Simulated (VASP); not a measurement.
## TiB2: accuracy against cost in the smearing and k-mesh

A convergence test on TiB2: the smearing and k-mesh. The atoms are off their equilibrium sites, so that forces can be compared too. The series runs use r2SCAN. The smearing tried: ISMEAR = 0, SIGMA = 0.01; ISMEAR = 0, SIGMA = 0.05; ISMEAR = 0, SIGMA = 0.1; ISMEAR = 0, SIGMA = 0.2; ISMEAR = 0, SIGMA = 0.5; ISMEAR = 1, SIGMA = 0.01; ISMEAR = 1, SIGMA = 0.05; ISMEAR = 1, SIGMA = 0.1; ISMEAR = 1, SIGMA = 0.2; ISMEAR = 1, SIGMA = 0.5; ISMEAR = -5. The k-mesh tried: 2 2 2; 3 3 3; 4 4 4; 6 6 5; 7 7 6; 10 10 8; 12 12 10; 15 15 13. The atoms of the start are displaced at random from the sites of a P6/mmm cell.

Method: r2SCAN; plane waves and PAW (Ti_sv, B), in VASP 6.6.1.

### Step 1. The starting structure

It takes space group P1 (No. 1, triclinic). Conventional cell: a = 3.029 Å, b = 3.029 Å, c = 3.228 Å, α = 90.00°, β = 90.00°, γ = 120.00°. Ti has 12 B at 2.33 to 2.43 Å nearest. Nearest to B lie 3 B at 1.72 to 1.80 Å and 6 Ti at 2.33 to 2.43 Å. Nearest to B lie 3 B at 1.72 to 1.80 Å and 6 Ti at 2.33 to 2.42 Å. Farther neighbours are not listed.

Coordinates:

```xyz
3
Lattice="3.0292 0.0000 0.0000 -1.5146 2.6234 0.0000 0.0000 0.0000 3.2284" Properties=species:S:1:pos:R:3 pbc="T T T"
Ti    0.0109   -0.0365   -0.0493
B    -0.0010    1.6968    1.6230
B     1.5093    0.8740    1.5951
```

### Step 2. Smearing: ISMEAR = 0, SIGMA = 0.01

Smearing steadies the sum over the Fermi surface at the price of an entropy term. r2SCAN adds the kinetic-energy density, costs more than a GGA and is run with LASPH.

INCAR

```
SYSTEM = TiB2
PREC = Accurate
ENCUT = 420
EDIFF = 1E-06
NELM = 100
ISMEAR = 0
SIGMA = 0.01
LREAL = .FALSE.
ALGO = Normal
METAGGA = R2SCAN
LASPH = .TRUE.
NBANDS = 15
LORBIT = 11
LWAVE = .FALSE.
LCHARG = .FALSE.
KPAR = 4
ISIF = 2
```

POSCAR

```
TiB2
1.0
    3.0292000000      0.0000000000      0.0000000000
   -1.5146000000      2.6233641531      0.0000000000
    0.0000000000      0.0000000000      3.2284000000
Ti B
1 2
Direct
   -0.0033710000     -0.0139150000     -0.0152660000
    0.3230640000      0.6468110000      0.5027410000
    0.6648230000      0.3331590000      0.4940860000
```

KPOINTS

```
Automatic mesh
0
Gamma
10 10 8
0 0 0
```

Potentials, in the order of the species: Ti_sv and B (PBE family, release 64).

Run with:

```console
$ mpirun -np 4 vasp_std
```

Log:

```text
[banner, memory and clock lines left out]
running    4 mpi-ranks, on    1 nodes
 distrk:  each k-point on    1 cores,    4 groups
 distr:  one band on    1 cores,    1 groups

 POSCAR found type information on POSCAR TiB
 POSCAR found :  2 types and       3 ions
|                                                                             |
|               ----> ADVICE to this user running VASP <----                  |
|                                                                             |
|     You enforced a specific xc type in the INCAR file but a different       |
|     [... a line on the potential file left out ...]
|     I HOPE YOU KNOW WHAT YOU ARE DOING!                                     |
|                                                                             |

 LDA part: xc-table for (None), standard interpolation
 POSCAR, INCAR and KPOINTS ok, starting setup
 FFT: planning ... GRIDC
 FFT: planning ... GRID_SOFT
 FFT: planning ... GRID
 WAVECAR not read
 entering main loop
       N       E                     dE             d eps       ncg     rms          rms(c)
DAV:   1     0.103194907294E+03    0.10319E+03   -0.80582E+03 12158   0.123E+03
DAV:   2    -0.320399018566E+02   -0.13523E+03   -0.13100E+03 12855   0.341E+02
DAV:   3    -0.392435704592E+02   -0.72037E+01   -0.71248E+01 18074   0.766E+01
DAV:   4    -0.394199488629E+02   -0.17638E+00   -0.17597E+00 14507   0.108E+01
DAV:   5    -0.394253971520E+02   -0.54483E-02   -0.54481E-02 17891   0.160E+00    0.177E+01
DAV:   6    -0.308071367709E+02    0.86183E+01   -0.20332E+01 16322   0.590E+01    0.336E+00
DAV:   7    -0.308949831801E+02   -0.87846E-01   -0.79322E-01 12512   0.863E+00    0.281E+00
DAV:   8    -0.309137004143E+02   -0.18717E-01   -0.69892E-02 20479   0.225E+00    0.790E-01
DAV:   9    -0.309179359549E+02   -0.42355E-02   -0.98055E-03 15553   0.112E+00    0.146E-01
DAV:  10    -0.309180819108E+02   -0.14596E-03   -0.25925E-03 17292   0.579E-01    0.123E-01
DAV:  11    -0.309180191761E+02    0.62735E-04   -0.28626E-04 14990   0.197E-01    0.662E-02
DAV:  12    -0.309180149055E+02    0.42706E-05   -0.33590E-05 18179   0.537E-02    0.124E-02
DAV:  13    -0.309180150354E+02   -0.12992E-06   -0.15760E-06 11871   0.163E-02
   1 F= -.30918015E+02 E0= -.30917997E+02  d E =-.370001E-04
```

Run time: 41 s. Hardware: 4 MPI ranks of Intel Xeon 6975P-C (Granite Rapids), shared host; peak memory 0.86 GiB; 2.5 min of CPU time.

The logs omit lines about the potential files and the build; timing stands in the text.

OUTCAR, selected parts (step 2):

```text
ion  position               nearest neighbor table
   1  0.997  0.986  0.985-   2 2.33   3 2.33   2 2.34   2 2.35   3 2.36   3 2.37   3 2.38   3 2.40
                             2 2.41   2 2.42   3 2.42   2 2.43
   2  0.323  0.647  0.503-   3 1.72   3 1.73   3 1.80   1 2.33   1 2.34   1 2.35   1 2.41   1 2.42
                             1 2.43
   3  0.665  0.333  0.494-   2 1.72   2 1.73   2 1.80   1 2.33   1 2.36   1 2.37   1 2.38   1 2.40
                             1 2.42

  LATTYP: Found a hexagonal cell.
 ALAT       =     3.0292000000
 C/A-ratio  =     1.0657599366

 Subroutine GETGRP returns: Found  1 space group operations
 (whereof  1 operations were pure point group operations)

The static configuration has the point symmetry C_1 .

 Found    404 irreducible k-points:

   k-points           NKPTS =    404   k-points in BZ     NKDIM =    404   number of bands    NBANDS=     15

   dimension x,y,z NGX =    20 NGY =   20 NGZ =   24
   dimension x,y,z NGXF=    40 NGYF=   40 NGZF=   48

   ENCUT  =  420.0 eV  30.87 Ry    5.56 a.u.   5.06  5.06  5.39*2*pi/ulx,y,z

   NELECT =      18.0000    total number of electrons

 k-points in reciprocal lattice and weights: Automatic mesh
   0.00000000  0.00000000  0.00000000       0.001
   0.10000000 -0.00000000  0.00000000       0.003
   0.00000000  0.10000000  0.00000000       0.003
  -0.10000000  0.10000000  0.00000000       0.003
   0.20000000 -0.00000000  0.00000000       0.003
   0.00000000  0.20000000  0.00000000       0.003
  -0.20000000  0.20000000  0.00000000       0.003
   0.30000000 -0.00000000  0.00000000       0.003
   0.00000000  0.30000000  0.00000000       0.003
[...]
-0.30000000 -0.40000000  0.50000000       0.003
   0.40000000  0.30000000  0.50000000       0.003

 average (electrostatic) potential at core
       1 -75.4063       2 -23.4716       3 -23.4718

 E-fermi :  10.0621

 k-point     1 :       0.0000    0.0000    0.0000
  band No.  band energies     occupation
    ...
      5      -4.3290      2.00000
      6       7.1399      2.00000
      7       7.4084      2.00000
      8       7.5848      2.00000
      9       8.1031      2.00000
     10      12.0671      0.00000
     11      12.1653      0.00000
     12      13.8366      0.00000
     13      14.1872      0.00000
     14      15.6183      0.00000
    ...

 k-point     2 :       0.1000   -0.0000    0.0000
  band No.  band energies     occupation
    ...
      5      -4.1269      2.00000
      6       6.6244      2.00000
      7       7.3243      2.00000
      8       7.4584      2.00000
      9       8.1555      2.00000
     10      12.0289      0.00000
     11      12.4420      0.00000
     12      13.1774      0.00000
     13      13.5270      0.00000
     14      16.5410      0.00000
    ...

 k-point     3 :       0.0000    0.1000    0.0000
  band No.  band energies     occupation
    ...
      5      -4.1249      2.00000
      6       6.9596      2.00000
      7       7.1001      2.00000
      8       7.3041      2.00000
      9       8.1328      2.00000
     10      12.1014      0.00000
     11      12.4101      0.00000
     12      13.2841      0.00000
     13      13.3943      0.00000
     14      16.5789      0.00000
    ...

  Total        0.1569337     -0.1548869      0.0590482     -0.0123346      0.0093390     -0.0254663
  in kB        9.8006043     -9.6727827      3.6875961     -0.7703030      0.5832291     -1.5903882
  external PRESSURE =       1.2718059 kB  Pullay stress =       0.0000000 kB

  energy-cutoff  :      420.00
  volume of cell :       25.66
      direct lattice vectors                 reciprocal lattice vectors
     3.029200000  0.000000000  0.000000000     0.330120164  0.190594965  0.000000000
    -1.514600000  2.623364153  0.000000000     0.000000000  0.381189931  0.000000000
     0.000000000  0.000000000  3.228400000     0.000000000  0.000000000  0.309750960

 POSITION                                       TOTAL-FORCE (eV/Angst)
 -----------------------------------------------------------------------------------
      1.52546      2.58686      3.17912        -0.196044      0.149468      0.655387
     -0.00103      1.69682      1.62305         0.026288      0.627357     -0.475748
      1.50928      0.87400      1.59511         0.169756     -0.776824     -0.179639
 -----------------------------------------------------------------------------------
    total drift:                               -0.000007      0.000243     -0.001500

  FREE ENERGIE OF THE ION-ELECTRON SYSTEM (eV)
  ---------------------------------------------------
  free  energy   TOTEN  =       -30.9180150354 eV

  energy  without entropy=      -30.9179780353  energy(sigma->0) =      -30.91799654

 total charge
# of ion       s       p       d       tot
------------------------------------------
    1        2.173   6.214   2.002  10.389
    2        0.703   1.328   0.000   2.031
    3        0.703   1.328   0.000   2.030
--------------------------------------------------
tot          3.579   8.870   2.002  14.451

[... 3 further parts left out ...]
```

The PAW data sets were made with PBE, which is usual practice but a small mismatch for other functionals.

This step gave:

```
SCF cycles           : 13
electrons            : 18
bands                : 15
irreducible k-points : 404
symmetry operations  : 1
free energy (TOTEN)  : -30.92 eV
Fermi energy         : 10.06 eV
pressure             : 0.1272 GPa
metallic             : yes
```

The series starts at -10.3060 eV an atom and 0.13 GPa, after 13 cycles in 41 s. The entropy term T·S comes to 0.01 meV an atom in size.

### Step 3. Smearing: ISMEAR = 0, SIGMA = 0.05

INCAR, as its differences from that of step 2:

```diff
@@ -6,3 +6,3 @@
 ISMEAR = 0
-SIGMA = 0.01
+SIGMA = 0.05
 LREAL = .FALSE.
```

POSCAR is that of step 2.

KPOINTS is that of step 2.

Run with:

```console
$ mpirun -np 4 vasp_std
```

Log:

```text
[banner, memory and clock lines left out]
running    4 mpi-ranks, on    1 nodes
[...]
[... a notice as in an earlier step ...]

 LDA part: xc-table for (None), standard interpolation
 POSCAR, INCAR and KPOINTS ok, starting setup
[...]
entering main loop
       N       E                     dE             d eps       ncg     rms          rms(c)
DAV:   1     0.103194493432E+03    0.10319E+03   -0.80582E+03 12158   0.123E+03
DAV:   2    -0.320400672951E+02   -0.13523E+03   -0.13100E+03 12855   0.341E+02
DAV:   3    -0.392442316486E+02   -0.72042E+01   -0.71254E+01 18074   0.766E+01
DAV:   4    -0.394206033184E+02   -0.17637E+00   -0.17605E+00 14507   0.108E+01
[...]
DAV:  11    -0.309184526653E+02    0.69948E-04   -0.31353E-04 14962   0.207E-01    0.651E-02
DAV:  12    -0.309184493511E+02    0.33141E-05   -0.32620E-05 18087   0.522E-02    0.128E-02
DAV:  13    -0.309184494487E+02   -0.97531E-07   -0.16788E-06 12042   0.170E-02
   1 F= -.30918449E+02 E0= -.30917961E+02  d E =-.976488E-03
```

Wall time 40 s (4 MPI ranks); peak memory 0.87 GiB; 2.5 min of CPU time.

OUTCAR, selected parts (step 3):

```text
  Total        0.1445587     -0.1377126      0.0549713     -0.0186609      0.0080990     -0.0248266
  in kB        9.0277791     -8.6002336      3.4329915     -1.1653851      0.5057868     -1.5504346
  external PRESSURE =       1.2868457 kB  Pullay stress =       0.0000000 kB

 POSITION                                       TOTAL-FORCE (eV/Angst)
 -----------------------------------------------------------------------------------
      1.52546      2.58686      3.17912        -0.196263      0.150788      0.653748
     -0.00103      1.69682      1.62305         0.025151      0.635447     -0.473369
      1.50928      0.87400      1.59511         0.171111     -0.786235     -0.180379
 -----------------------------------------------------------------------------------
    total drift:                               -0.000004      0.000245     -0.001454

  FREE ENERGIE OF THE ION-ELECTRON SYSTEM (eV)
  ---------------------------------------------------
  free  energy   TOTEN  =       -30.9184494487 eV

  energy  without entropy=      -30.9174729606  energy(sigma->0) =      -30.91796120

[... 2 parts as in an earlier step ...]

[... 1 further part left out ...]
[key lines of the parts left out:]
E-fermi :  10.0779
```

Against the run before the energy at zero width moves by +0.01 meV an atom while the pressure stays within 0.01 GPa, after 13 cycles in 40 s. The entropy term T·S comes to 0.33 meV an atom in size.

### Step 4. Smearing: ISMEAR = 0, SIGMA = 0.1

INCAR, as its differences from that of step 3:

```diff
@@ -6,3 +6,3 @@
 ISMEAR = 0
-SIGMA = 0.05
+SIGMA = 0.1
 LREAL = .FALSE.
```

POSCAR is that of step 3.

KPOINTS is that of step 3.

Run with:

```console
$ mpirun -np 4 vasp_std
```

Log:

```text
[... set-up lines as in an earlier step ...]
 entering main loop
       N       E                     dE             d eps       ncg     rms          rms(c)
DAV:   1     0.103193455771E+03    0.10319E+03   -0.80582E+03 12158   0.123E+03
DAV:   2    -0.320405012585E+02   -0.13523E+03   -0.13101E+03 12855   0.341E+02
DAV:   3    -0.392455611310E+02   -0.72051E+01   -0.71267E+01 18074   0.766E+01
DAV:   4    -0.394219302931E+02   -0.17637E+00   -0.17608E+00 14507   0.108E+01
[...]
DAV:  11    -0.309199026457E+02    0.67698E-04   -0.30222E-04 14954   0.203E-01    0.654E-02
DAV:  12    -0.309198988328E+02    0.38129E-05   -0.32769E-05 18065   0.527E-02    0.127E-02
DAV:  13    -0.309198989104E+02   -0.77599E-07   -0.16857E-06 11923   0.171E-02
   1 F= -.30919899E+02 E0= -.30918044E+02  d E =-.370925E-02
```

Wall time 39 s (4 MPI ranks); peak memory 0.87 GiB.

From OUTCAR (step 4):

```text
  Total        0.1304023     -0.1158049      0.0492884     -0.0192566      0.0087498     -0.0244272
  in kB        8.1437044     -7.2320854      3.0780925     -1.2025862      0.5464282     -1.5254955
  external PRESSURE =       1.3299038 kB  Pullay stress =       0.0000000 kB

 POSITION                                       TOTAL-FORCE (eV/Angst)
 -----------------------------------------------------------------------------------
      1.52546      2.58686      3.17912        -0.196890      0.151604      0.650950
     -0.00103      1.69682      1.62305         0.025300      0.650454     -0.474810
      1.50928      0.87400      1.59511         0.171590     -0.802057     -0.176140
 -----------------------------------------------------------------------------------
    total drift:                                0.000001      0.000258     -0.001420

  FREE ENERGIE OF THE ION-ELECTRON SYSTEM (eV)
  ---------------------------------------------------
  free  energy   TOTEN  =       -30.9198989104 eV

  energy  without entropy=      -30.9161896568  energy(sigma->0) =      -30.91804428

[... 2 parts as in an earlier step ...]

[... 1 further part left out ...]
[key lines of the parts left out:]
E-fermi :  10.0816
```

Against the run before the energy at zero width moves by -0.03 meV an atom while the pressure stays within 0.01 GPa, after 13 cycles in 39 s. The entropy term T·S comes to 1.24 meV an atom in size.

### Step 5. Smearing: ISMEAR = 0, SIGMA = 0.2

INCAR, as its differences from that of step 4:

```diff
@@ -6,3 +6,3 @@
 ISMEAR = 0
-SIGMA = 0.1
+SIGMA = 0.2
 LREAL = .FALSE.
```

POSCAR is that of step 4.

KPOINTS is that of step 4.

Run with:

```console
$ mpirun -np 4 vasp_std
```

Log:

```text
[... set-up lines as in an earlier step ...]
 entering main loop
       N       E                     dE             d eps       ncg     rms          rms(c)
DAV:   1     0.103189953604E+03    0.10319E+03   -0.80582E+03 12158   0.123E+03
DAV:   2    -0.320424914451E+02   -0.13523E+03   -0.13102E+03 12855   0.341E+02
DAV:   3    -0.392496234107E+02   -0.72071E+01   -0.71279E+01 18074   0.766E+01
DAV:   4    -0.394259556910E+02   -0.17633E+00   -0.17609E+00 14507   0.108E+01
[...]
DAV:  11    -0.309246284819E+02    0.68434E-04   -0.29641E-04 14964   0.202E-01    0.656E-02
DAV:  12    -0.309246242141E+02    0.42678E-05   -0.33367E-05 18085   0.537E-02    0.126E-02
DAV:  13    -0.309246242819E+02   -0.67819E-07   -0.16707E-06 11841   0.170E-02
   1 F= -.30924624E+02 E0= -.30919138E+02  d E =-.109720E-01
```

Wall time 39 s (4 MPI ranks); peak memory 0.87 GiB; 2.5 min of CPU time.

Parts of OUTCAR (step 5):

```text
  Total        0.1262341     -0.0932429      0.0364562     -0.0193340      0.0129116     -0.0245763
  in kB        7.8833972     -5.8230766      2.2767142     -1.2074178      0.8063350     -1.5348079
  external PRESSURE =       1.4456782 kB  Pullay stress =       0.0000000 kB

 POSITION                                       TOTAL-FORCE (eV/Angst)
 -----------------------------------------------------------------------------------
      1.52546      2.58686      3.17912        -0.197687      0.152133      0.648024
     -0.00103      1.69682      1.62305         0.023856      0.672734     -0.481716
      1.50928      0.87400      1.59511         0.173831     -0.824867     -0.166307
 -----------------------------------------------------------------------------------
    total drift:                                0.000005      0.000279     -0.001404

  FREE ENERGIE OF THE ION-ELECTRON SYSTEM (eV)
  ---------------------------------------------------
  free  energy   TOTEN  =       -30.9246242819 eV

  energy  without entropy=      -30.9136523309  energy(sigma->0) =      -30.91913831

[... 2 parts as in an earlier step ...]

[... 1 further part left out ...]
[key lines of the parts left out:]
E-fermi :  10.0891
```

Against the run before the energy at zero width moves by -0.36 meV an atom and the pressure by +0.01 GPa, after 13 cycles in 39 s. The entropy term T·S comes to 3.66 meV an atom in size.

### Step 6. Smearing: ISMEAR = 0, SIGMA = 0.5

INCAR, as its differences from that of step 5:

```diff
@@ -6,3 +6,3 @@
 ISMEAR = 0
-SIGMA = 0.2
+SIGMA = 0.5
 LREAL = .FALSE.
```

POSCAR is that of step 5.

KPOINTS is that of step 5.

Run with:

```console
$ mpirun -np 4 vasp_std
```

Log:

```text
[... set-up lines as in an earlier step ...]
 entering main loop
       N       E                     dE             d eps       ncg     rms          rms(c)
DAV:   1     0.103168130130E+03    0.10317E+03   -0.80582E+03 12158   0.123E+03
DAV:   2    -0.320589773302E+02   -0.13523E+03   -0.13103E+03 12855   0.341E+02
DAV:   3    -0.392705434057E+02   -0.72116E+01   -0.71309E+01 18074   0.766E+01
DAV:   4    -0.394468804764E+02   -0.17634E+00   -0.17611E+00 14507   0.108E+01
[...]
DAV:  11    -0.309473606157E+02    0.78523E-04   -0.31511E-04 15068   0.209E-01    0.658E-02
DAV:  12    -0.309473567957E+02    0.38201E-05   -0.35151E-05 18217   0.545E-02    0.124E-02
DAV:  13    -0.309473568533E+02   -0.57608E-07   -0.16455E-06 11716   0.169E-02
   1 F= -.30947357E+02 E0= -.30921334E+02  d E =-.520460E-01
```

Run time: 39 s. Hardware: 4 MPI ranks; peak memory 0.86 GiB.

From OUTCAR (step 6):

```text
  Total        0.1579265     -0.0481047      0.0253077     -0.0191355      0.0143069     -0.0248443
  in kB        9.8626042     -3.0041701      1.5804833     -1.1950237      0.8934752     -1.5515417
  external PRESSURE =       2.8129725 kB  Pullay stress =       0.0000000 kB

 POSITION                                       TOTAL-FORCE (eV/Angst)
 -----------------------------------------------------------------------------------
      1.52546      2.58686      3.17912        -0.198366      0.152067      0.644547
     -0.00103      1.69682      1.62305         0.022462      0.691386     -0.490916
      1.50928      0.87400      1.59511         0.175904     -0.843452     -0.153631
 -----------------------------------------------------------------------------------
    total drift:                                0.000008      0.000296     -0.001401

  FREE ENERGIE OF THE ION-ELECTRON SYSTEM (eV)
  ---------------------------------------------------
  free  energy   TOTEN  =       -30.9473568533 eV

  energy  without entropy=      -30.8953108805  energy(sigma->0) =      -30.92133387

[... 2 parts as in an earlier step ...]

[... 1 further part left out ...]
[key lines of the parts left out:]
E-fermi :  10.1045
```

Against the run before the energy at zero width moves by -0.73 meV an atom and the pressure by +0.14 GPa, after 13 cycles in 39 s. The entropy term T·S comes to 17.35 meV an atom in size.

(Continued in part 2 of 4.)

[Lines on the potential files, build, host, timing and source positions are cut from VASP's logs without a mark.]

[Logs are printed without paths, hosts, clocks, repeated set-up lines and the standing remarks that a program may print on its own settings, such as how far it seeks lower states.]

[Hosts, paths, dates, database ids (printed as entryN), source tags and the programs' standing remarks are cut or masked in the printed files.]

[A measured line is paired with the nearest computed mode of its activity, which favours agreement.]

[In band tables of VASP the shares of atoms and orbitals are scaled to a sum of 1 inside the atoms' spheres.]
